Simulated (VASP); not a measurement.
**BiN: structure and properties in VASP**

Wanted: the relaxed cell of BiN and its properties. The steps: rough relaxation of the start cell, relaxing cell and atoms (LDA), single point with fields (LDA), bands along the symmetry lines (LDA), total and projected DOS (LDA), bands along the symmetry lines (HSE06), bands along the symmetry lines (r2SCAN) and bands along the symmetry lines (LDA), changed input. The cell is invented: it takes the structure of a Materials Project entry for GaN (space group 216 there), with some of its atoms replaced by other elements, volume scaled by an estimate. It may not be a known or stable phase.

Program: VASP 6.6.1. Level of theory: LDA; plane waves and PAW (Bi_d, N), in the first sound run; inputs show where later runs differ. Results are calculated unless marked as measured.

**1. The starting structure**

Before any relaxation, the start is as follows. The structure is cubic, space group F-43m (No. 216). The conventional cell has a = 5.032 Å, b = 5.032 Å, c = 5.032 Å, α = 90.00°, β = 90.00°, γ = 90.00°. Nearest to Bi lie 4 N at 2.18 Å. Nearest to N lie 4 Bi at 2.18 Å. It derives from GaN. it takes the structure of a Materials Project entry for GaN (space group 216 there), with some of its atoms replaced by other elements, volume scaled by an estimate. Farther neighbours and most contacts between anions are not listed.

Coordinates:

```cif
data_structure
_symmetry_space_group_name_H-M 'P 1'
_symmetry_Int_Tables_number 1
_cell_length_a 3.5584
_cell_length_b 3.5584
_cell_length_c 3.5584
_cell_angle_alpha 60.000
_cell_angle_beta 60.000
_cell_angle_gamma 60.000
_cell_volume 31.86
loop_
_atom_site_label
_atom_site_type_symbol
_atom_site_fract_x
_atom_site_fract_y
_atom_site_fract_z
_atom_site_occupancy
Bi1 Bi 0.00000 0.00000 0.00000 1
N2 N 0.25000 0.25000 0.25000 1
```

**2. Rough relaxation of the start cell**

The start is only an estimate, so a cheap relaxation brings it near a minimum before any careful run. LDA, the lowest rung, knows the local density alone.

The input, INCAR:

```
SYSTEM = BiN
PREC = Normal
ENCUT = 520
EDIFF = 1E-05
NELM = 60
ISMEAR = 0
SIGMA = 0.05
LREAL = .FALSE.
ALGO = Fast
GGA = CA
NBANDS = 16
LORBIT = 11
LWAVE = .FALSE.
LCHARG = .FALSE.
IBRION = 2
NSW = 40
ISIF = 3
EDIFFG = -0.04
```

The input, POSCAR:

```
BiN
1.0
    0.0000000000      2.5161530000      2.5161530000
    2.5161530000      0.0000000000      2.5161530000
    2.5161530000      2.5161530000      0.0000000000
Bi N
1 1
Direct
    0.0000000000      0.0000000000      0.0000000000
    0.2500000000      0.2500000000      0.2500000000
```

The input, KPOINTS:

```
Automatic mesh
0
Gamma
6 6 6
0 0 0
```

PAW data sets: Bi_d and N (LDA family, release 64).

Launch:

```sh
mpirun -np 1 vasp_std
```

What it wrote:

```text
[banner, memory and clock lines left out]
running    1 mpi-ranks, on    1 nodes
 distrk:  each k-point on    1 cores,    1 groups
 distr:  one band on    1 cores,    1 groups

 POSCAR found type information on POSCAR BiN
 POSCAR found :  2 types and       2 ions
 LDA part: xc-table for (Slater(with rela. corr.)+CA(PZ))
 , standard interpolation
 POSCAR, INCAR and KPOINTS ok, starting setup
 FFT: planning ... GRIDC
 FFT: planning ... GRID_SOFT
 FFT: planning ... GRID
 WAVECAR not read
 entering main loop
       N       E                     dE             d eps       ncg     rms          rms(c)
DAV:   1     0.158213329576E+03    0.15821E+03   -0.11038E+04   528   0.156E+03
DAV:   2    -0.265861801253E+01   -0.16087E+03   -0.15603E+03   592   0.389E+02
DAV:   3    -0.136403057593E+02   -0.10982E+02   -0.10948E+02   624   0.995E+01
DAV:   4    -0.138560600094E+02   -0.21575E+00   -0.21570E+00   664   0.155E+01
DAV:   5    -0.138641430839E+02   -0.80831E-02   -0.80830E-02   704   0.267E+00    0.947E+00
RMM:   6    -0.114468675441E+02    0.24173E+01   -0.58003E+00   537   0.135E+01    0.364E+00
RMM:   7    -0.112133886931E+02    0.23348E+00   -0.52559E-01   566   0.824E+00    0.155E+00
RMM:   8    -0.112021682440E+02    0.11220E-01   -0.12446E-01   520   0.251E+00    0.557E-01
RMM:   9    -0.111942740915E+02    0.78942E-02   -0.21898E-02   597   0.118E+00    0.935E-02
RMM:  10    -0.111948280641E+02   -0.55397E-03   -0.69441E-03   648   0.526E-01    0.492E-02
RMM:  11    -0.111948448825E+02   -0.16818E-04   -0.61713E-04   530   0.188E-01    0.371E-02
RMM:  12    -0.111948076808E+02    0.37202E-04   -0.14684E-04   500   0.103E-01    0.528E-03
RMM:  13    -0.111948109391E+02   -0.32583E-05   -0.40026E-05   444   0.500E-02
   1 F= -.11194811E+02 E0= -.11193929E+02  d E =-.111948E+02
 curvature:   0.00 expect dE= 0.000E+00 dE for cont linesearch  0.000E+00
 trial: gam= 0.00000 g(F)=  0.425E-44 g(S)=  0.402E+01 ort = 0.000E+00 (trialstep = 0.100E+01)
 search vector abs. value=  0.402E+01
 bond charge predicted
       N       E                     dE             d eps       ncg     rms          rms(c)
DAV:   1    -0.512041007939E+02   -0.40009E+02   -0.16995E+03   624   0.961E+02    0.396E+01
RMM:   2    -0.175567015333E+02    0.33647E+02   -0.94913E+01   525   0.110E+02    0.131E+01
RMM:   3    -0.138092643093E+02    0.37474E+01   -0.26443E+01   559   0.700E+01    0.101E+01
RMM:   4    -0.111904808157E+02    0.26188E+01   -0.75335E+00   562   0.376E+01    0.214E+00
RMM:   5    -0.112908088407E+02   -0.10033E+00   -0.22491E+00   553   0.153E+01    0.205E+00
RMM:   6    -0.112021397649E+02    0.88669E-01   -0.39812E-01   578   0.840E+00    0.541E-01
RMM:   7    -0.112144617923E+02   -0.12322E-01   -0.12975E-01   572   0.415E+00    0.597E-01
RMM:   8    -0.112093132631E+02    0.51485E-02   -0.52555E-02   577   0.314E+00    0.133E-01
RMM:   9    -0.112111001576E+02   -0.17869E-02   -0.23415E-02   678   0.148E+00    0.765E-02
RMM:  10    -0.112112533594E+02   -0.15320E-03   -0.13900E-03   646   0.361E-01    0.546E-02
RMM:  11    -0.112112223122E+02    0.31047E-04   -0.31360E-04   552   0.145E-01    0.306E-02
RMM:  12    -0.112112163865E+02    0.59257E-05   -0.80762E-05   516   0.828E-02
   2 F= -.11211216E+02 E0= -.11210583E+02  d E =-.164054E-01
[...]
3 F= -.12005411E+02 E0= -.12004787E+02  d E =-.810600E+00
 curvature:  -0.27 expect dE=-0.116E-02 dE for cont linesearch -0.116E-02
 ZBRENT: interpolating
 opt :   0.4532  next Energy=   -12.006388 (dE=-0.812E+00)
 bond charge predicted
       N       E                     dE             d eps       ncg     rms          rms(c)
DAV:   1    -0.120175864399E+02   -0.12181E-01   -0.28390E-01   512   0.867E+00    0.602E-01
RMM:   2    -0.120082847717E+02    0.93017E-02   -0.17115E-02   516   0.177E+00    0.212E-01
RMM:   3    -0.120067136335E+02    0.15711E-02   -0.43554E-03   570   0.897E-01    0.843E-02
RMM:   4    -0.120066183270E+02    0.95306E-04   -0.16863E-03   618   0.453E-01    0.215E-02
RMM:   5    -0.120066457606E+02   -0.27434E-04   -0.25469E-04   595   0.183E-01    0.112E-02
RMM:   6    -0.120066582152E+02   -0.12455E-04   -0.11096E-04   507   0.127E-01    0.137E-02
RMM:   7    -0.120066538433E+02    0.43719E-05   -0.28664E-05   429   0.736E-02
   4 F= -.12006654E+02 E0= -.12006030E+02  d E =-.811843E+00
 curvature:  -0.23 expect dE=-0.863E-04 dE for cont linesearch -0.863E-04
 trial: gam= 0.00000 g(F)=  0.209E-44 g(S)=  0.381E-03 ort =-0.391E-01 (trialstep = 0.891E+00)
 search vector abs. value=  0.381E-03
 reached required accuracy - stopping structural energy minimisation
```

Wall time 6 s (1 MPI rank of Intel Xeon 6975P-C (Granite Rapids), shared host); peak memory 0.12 GiB.

The logs omit lines about the potential files and the build; timing stands in the text.

From OUTCAR (step 2):

```text
ion  position               nearest neighbor table
   1  0.000  0.000  0.000-   2 2.18   2 2.18   2 2.18   2 2.18
   2  0.250  0.250  0.250-   1 2.18   1 2.18   1 2.18   1 2.18

  LATTYP: Found a face centered cubic cell.
 ALAT       =     5.0323060000

 Subroutine GETGRP returns: Found 24 space group operations
 (whereof 24 operations were pure point group operations)

The static configuration has the point symmetry T_d .

 Found     16 irreducible k-points:

   k-points           NKPTS =     16   k-points in BZ     NKDIM =     16   number of bands    NBANDS=     16

   dimension x,y,z NGX =    20 NGY =   20 NGZ =   20
   dimension x,y,z NGXF=    40 NGYF=   40 NGZF=   40

   ENCUT  =  520.0 eV  38.22 Ry    6.18 a.u.   6.62  6.62  6.62*2*pi/ulx,y,z

   NELECT =      20.0000    total number of electrons

 k-points in reciprocal lattice and weights: Automatic mesh
   0.00000000  0.00000000  0.00000000       0.005
   0.16666667  0.00000000  0.00000000       0.037
   0.33333333  0.00000000  0.00000000       0.037
   0.50000000  0.00000000  0.00000000       0.019
   0.16666667  0.16666667  0.00000000       0.028
   0.33333333  0.16666667  0.00000000       0.111
   0.50000000  0.16666667  0.00000000       0.111
  -0.33333333  0.16666667  0.00000000       0.111
  -0.16666667  0.16666667  0.00000000       0.056
[...]
-0.33333333  0.33333333  0.16666667       0.111
  -0.33333333  0.50000000  0.16666667       0.056

 average (electrostatic) potential at core
       1-104.3931       2 -61.6518

 E-fermi :   6.8764

 k-point     1 :       0.0000    0.0000    0.0000
  band No.  band energies     occupation
    ...
      6      -9.4654      2.00000
      7      -0.1508      2.00000
      8       4.4952      2.00000
      9       4.4955      2.00000
     10       4.4955      2.00000
     11       9.7297      0.00000
     12       9.7297      0.00000
     13       9.7297      0.00000
     14      13.1036      0.00000
     15      17.5997      0.00000
    ...

 k-point     2 :       0.1667    0.0000    0.0000
  band No.  band energies     occupation
    ...
      6      -9.1426      2.00000
      7      -0.9032      2.00000
      8       4.2387      2.00000
      9       4.2390      2.00000
     10       4.4073      2.00000
     11       8.9244      0.00000
     12      10.0345      0.00000
     13      10.0345      0.00000
     14      14.6977      0.00000
     15      16.8427      0.00000
    ...

 k-point     3 :       0.3333    0.0000    0.0000
  band No.  band energies     occupation
    ...
      6      -8.2962      2.00000
      7      -2.5580      2.00000
      8       3.8063      2.00000
      9       3.8065      2.00000
     10       3.9540      2.00000
     11       9.1906      0.00000
     12      10.4018      0.00000
     13      10.4019      0.00000
     14      14.3775      0.00000
     15      16.9546      0.00000
    ...

  Total       -0.0725572     -0.0725572     -0.0725572      0.0000000      0.0000000      0.0000000
  in kB       -2.8845061     -2.8845061     -2.8845061      0.0000000      0.0000000      0.0000000
  external PRESSURE =      -2.8845061 kB  Pullay stress =       0.0000000 kB

  energy-cutoff  :      520.00
  volume of cell :       40.30
      direct lattice vectors                 reciprocal lattice vectors
     0.000000000  2.721216941  2.721216941    -0.183741323  0.183741323  0.183741323
     2.721216941  0.000000000  2.721216941     0.183741323 -0.183741323  0.183741323
     2.721216941  2.721216941  0.000000000     0.183741323  0.183741323 -0.183741323

 POSITION                                       TOTAL-FORCE (eV/Angst)
 -----------------------------------------------------------------------------------
      0.00000      0.00000      0.00000        -0.000000     -0.000000     -0.000000
      1.36061      1.36061      1.36061         0.000000      0.000000      0.000000
 -----------------------------------------------------------------------------------
    total drift:                               -0.000002     -0.000002     -0.000002

  FREE ENERGIE OF THE ION-ELECTRON SYSTEM (eV)
  ---------------------------------------------------
  free  energy   TOTEN  =       -12.0066538433 eV

  energy  without entropy=      -12.0054054990  energy(sigma->0) =      -12.00602967

 reached required accuracy - stopping structural energy minimisation

 total charge
# of ion       s       p       d       tot
------------------------------------------
    1        1.601   1.121   9.984  12.705
    2        1.327   2.211   0.000   3.538
--------------------------------------------------
tot          2.928   3.332   9.984  16.244

[... 3 further parts left out ...]
```

CONTCAR:

```
BiN
   1.00000000000000
     0.0000000000000000    2.7212169409803999    2.7212169409803999
     2.7212169409803999    0.0000000000000000    2.7212169409803999
     2.7212169409803999    2.7212169409803999    0.0000000000000000
  Bi              N
     1     1
Direct
     0.0000000000000000    0.0000000000000000    0.0000000000000000
     0.2500000000000000    0.2500000000000000    0.2500000000000000
```

The k-mesh is coarse for a metal. This relaxation is a rough one on cheap settings, only to bring the start near its minimum. After so large a change of volume the plane waves of the start cell no longer fit, so the final stress carries a basis-set error. The run keeps the 24 symmetry operations of its start, so it cannot find a distortion of lower symmetry.

Step by step:

```tsv
step	energy less that of the first step (eV)	largest force (eV/Å)	pressure (GPa)	volume (Å³)
1	0.0000	0.0000	37.50	31.86
2	-0.0164	0.0000	-17.09	52.33
3	-0.8106	0.0000	-0.96	40.60
4	-0.8118	0.0000	-0.29	40.30
```

```tsv
conventional cell, symmetrised	before	after	change
a (Å)	5.032	5.442	+8.1 %
b (Å)	5.032	5.442	+8.1 %
c (Å)	5.032	5.442	+8.1 %
volume (Å³/atom)	15.93	20.15	+26.5 %
```

Final coordinates:

```
Bi N
1.0
     0.00000    2.72122    2.72122
     2.72122    0.00000    2.72122
     2.72122    2.72122    0.00000
Bi N
1 1
Cartesian
  0.0000 0.0000 0.0000
  1.3606 1.3606 1.3606
```

Numbers from this step:

```
electrons                       : 20
bands                           : 16
irreducible k-points            : 16
symmetry operations             : 24
free energy (TOTEN)             : -12.01 eV
energy at zero smearing         : -12.01 eV
Fermi energy                    : 6.876 eV
pressure                        : -0.2885 GPa
metallic                        : yes
SCF cycles over all ionic steps : 42
```

It ends with forces that vanish by symmetry and a pressure of -0.29 GPa.

**3. Relaxing cell and atoms (LDA)**

Properties are meant for the cell that this level of theory prefers, so cell and atoms are relaxed first (ISIF = 3) until forces and stress are small; EDIFFG sets the threshold.

The input, INCAR:

```
SYSTEM = BiN
PREC = Accurate
ENCUT = 520
EDIFF = 1E-06
NELM = 100
ISMEAR = 0
SIGMA = 0.05
LREAL = .FALSE.
ALGO = Normal
GGA = CA
NBANDS = 16
LORBIT = 11
LWAVE = .FALSE.
LCHARG = .FALSE.
IBRION = 2
NSW = 60
ISIF = 3
EDIFFG = -0.01
```

The input, POSCAR:

```
BiN
1.0
    0.0000000000      2.7212169410      2.7212169410
    2.7212169410      0.0000000000      2.7212169410
    2.7212169410      2.7212169410      0.0000000000
Bi N
1 1
Direct
    0.0000000000      0.0000000000      0.0000000000
    0.2500000000      0.2500000000      0.2500000000
```

The input, KPOINTS:

```
Automatic mesh
0
Gamma
7 7 7
0 0 0
```

Launch:

```sh
mpirun -np 1 vasp_std
```

What it wrote:

```text
[... set-up lines as in an earlier step ...]
 entering main loop
       N       E                     dE             d eps       ncg     rms          rms(c)
DAV:   1     0.165298714657E+03    0.16530E+03   -0.10899E+04   648   0.146E+03
DAV:   2    -0.192656774589E+01   -0.16723E+03   -0.16158E+03   720   0.389E+02
DAV:   3    -0.142720504520E+02   -0.12345E+02   -0.12296E+02   776   0.105E+02
DAV:   4    -0.145137606697E+02   -0.24171E+00   -0.24167E+00   784   0.166E+01
DAV:   5    -0.145234113738E+02   -0.96507E-02   -0.96506E-02   952   0.302E+00    0.892E+00
DAV:   6    -0.125456236106E+02    0.19778E+01   -0.23839E+01   928   0.277E+01    0.567E+00
DAV:   7    -0.120191239266E+02    0.52650E+00   -0.36698E+00   736   0.905E+00    0.165E+00
DAV:   8    -0.119954321062E+02    0.23692E-01   -0.26593E-01   656   0.348E+00    0.333E-01
DAV:   9    -0.119959449192E+02   -0.51281E-03   -0.42770E-03   912   0.490E-01    0.194E-01
DAV:  10    -0.119958704944E+02    0.74425E-04   -0.22395E-04   832   0.147E-01    0.827E-02
DAV:  11    -0.119958296674E+02    0.40827E-04   -0.54949E-05   872   0.807E-02    0.103E-02
DAV:  12    -0.119958295368E+02    0.13058E-06   -0.83351E-06   848   0.285E-02
   1 F= -.11995830E+02 E0= -.11994605E+02  d E =-.119958E+02
 curvature:   0.00 expect dE= 0.000E+00 dE for cont linesearch  0.000E+00
 trial: gam= 0.00000 g(F)=  0.833E-47 g(S)=  0.428E-03 ort = 0.000E+00 (trialstep = 0.100E+01)
 search vector abs. value=  0.428E-03
 bond charge predicted
       N       E                     dE             d eps       ncg     rms          rms(c)
DAV:   1    -0.120022632280E+02   -0.64336E-02   -0.15942E-01   824   0.665E+00    0.468E-01
DAV:   2    -0.119971975796E+02    0.50656E-02   -0.18961E-02   808   0.162E+00    0.191E-01
DAV:   3    -0.119961654529E+02    0.10321E-02   -0.58065E-03   984   0.782E-01    0.113E-01
DAV:   4    -0.119958580918E+02    0.30736E-03   -0.15260E-03   816   0.470E-01    0.163E-02
DAV:   5    -0.119958679096E+02   -0.98178E-05   -0.85341E-05   704   0.864E-02    0.814E-03
DAV:   6    -0.119958677154E+02    0.19426E-06   -0.63883E-06  1000   0.343E-02
   2 F= -.11995868E+02 E0= -.11994639E+02  d E =-.381785E-04
 trial-energy change:   -0.000038  1 .order   -0.000112   -0.000428    0.000204
 step:   0.5020(harm=  0.6770)  dis= 0.00000  next Energy=   -11.995928 (dE=-0.982E-04)
 bond charge predicted
       N       E                     dE             d eps       ncg     rms          rms(c)
DAV:   1    -0.119975340636E+02   -0.16662E-02   -0.39439E-02   832   0.327E+00    0.233E-01
DAV:   2    -0.119962645435E+02    0.12695E-02   -0.46614E-03   800   0.815E-01    0.944E-02
DAV:   3    -0.119960165394E+02    0.24800E-03   -0.14087E-03   984   0.393E-01    0.563E-02
DAV:   4    -0.119959405211E+02    0.76018E-04   -0.37734E-04   808   0.231E-01    0.813E-03
DAV:   5    -0.119959431468E+02   -0.26257E-05   -0.21270E-05   704   0.421E-02    0.407E-03
DAV:   6    -0.119959430641E+02    0.82759E-07   -0.13655E-06   472   0.173E-02
   3 F= -.11995943E+02 E0= -.11994716E+02  d E =-.113527E-03
 curvature:  -0.24 expect dE=-0.550E-06 dE for cont linesearch -0.550E-06
 trial: gam= 0.00000 g(F)=  0.702E-47 g(S)=  0.230E-05 ort =-0.314E-04 (trialstep = 0.900E+00)
 search vector abs. value=  0.230E-05
 reached required accuracy - stopping structural energy minimisation
```

Wall time 11 s (1 MPI rank); peak memory 0.15 GiB.

OUTCAR, selected parts (step 3):

```text
  LATTYP: Found a face centered cubic cell.
 ALAT       =     5.4424338820

The static configuration has the point symmetry T_d .

 Found     20 irreducible k-points:

   k-points           NKPTS =     20   k-points in BZ     NKDIM =     20   number of bands    NBANDS=     16

   dimension x,y,z NGX =    30 NGY =   30 NGZ =   30
   dimension x,y,z NGXF=    60 NGYF=   60 NGZF=   60

   ENCUT  =  520.0 eV  38.22 Ry    6.18 a.u.   7.16  7.16  7.16*2*pi/ulx,y,z

   NELECT =      20.0000    total number of electrons

 E-fermi :   6.7450

 k-point     1 :       0.0000    0.0000    0.0000
  band No.  band energies     occupation
    ...
      6      -9.4624      2.00000
      7      -0.1836      2.00000
      8       4.4889      2.00000
      9       4.4889      2.00000
     10       4.4889      2.00000
     11       9.6883      0.00000
     12       9.6883      0.00000
     13       9.6883      0.00000
     14      13.0543      0.00000
     15      17.5583      0.00000
    ...

 k-point     2 :       0.1429    0.0000    0.0000
  band No.  band energies     occupation
    ...
      6      -9.2242      2.00000
      7      -0.7444      2.00000
      8       4.2927      2.00000
      9       4.2927      2.00000
     10       4.4323      2.00000
     11       8.9768      0.00000
     12       9.9258      0.00000
     13       9.9258      0.00000
     14      14.4667      0.00000
     15      16.8806      0.00000
    ...

  Total       -0.0056364     -0.0056364     -0.0056364     -0.0000000      0.0000000      0.0000000
  in kB       -0.2234509     -0.2234509     -0.2234509     -0.0000000      0.0000000      0.0000000
  external PRESSURE =      -0.2234509 kB  Pullay stress =       0.0000000 kB

  energy-cutoff  :      520.00
  volume of cell :       40.41
      direct lattice vectors                 reciprocal lattice vectors
     0.000000000  2.723752328  2.723752328    -0.183570288  0.183570288  0.183570288
     2.723752328  0.000000000  2.723752328     0.183570288 -0.183570288  0.183570288
     2.723752328  2.723752328  0.000000000     0.183570288  0.183570288 -0.183570288

 POSITION                                       TOTAL-FORCE (eV/Angst)
 -----------------------------------------------------------------------------------
      0.00000      0.00000      0.00000        -0.000000     -0.000000     -0.000000
      1.36188      1.36188      1.36188         0.000000      0.000000      0.000000
 -----------------------------------------------------------------------------------
    total drift:                               -0.000000     -0.000000     -0.000000

  FREE ENERGIE OF THE ION-ELECTRON SYSTEM (eV)
  ---------------------------------------------------
  free  energy   TOTEN  =       -11.9959430641 eV

  energy  without entropy=      -11.9934894460  energy(sigma->0) =      -11.99471626

 total charge
# of ion       s       p       d       tot
------------------------------------------
    1        1.601   1.119   9.983  12.703
    2        1.319   2.217   0.000   3.537
--------------------------------------------------
tot          2.920   3.336   9.983  16.240

[... 2 parts as in an earlier step ...]

[... 7 further parts left out ...]
```

Little changed from the start: no atom moved by 0.005 Å and no cell edge by 0.1 %.

This step gave:

```
irreducible k-points            : 20
free energy (TOTEN)             : -12.00 eV
energy at zero smearing         : -11.99 eV
Fermi energy                    : 6.745 eV
pressure                        : -0.02235 GPa
SCF cycles over all ionic steps : 24
```

It ends with forces that vanish by symmetry and a pressure of -0.02 GPa.

[end of part 1 of 4]

[Lines on the potential files, build, host, timing and source positions are cut from VASP's logs without a mark.]

[Logs are printed without paths, hosts, clocks, repeated set-up lines and the standing remarks that a program may print on its own settings, such as how far it seeks lower states.]

[Hosts, paths, dates, database ids (printed as entryN), source tags and the programs' standing remarks are cut or masked in the printed files.]

[A measured line is paired with the nearest computed mode of its activity, which favours agreement.]

[In band tables of VASP the shares of atoms and orbitals are scaled to a sum of 1 inside the atoms' spheres.]
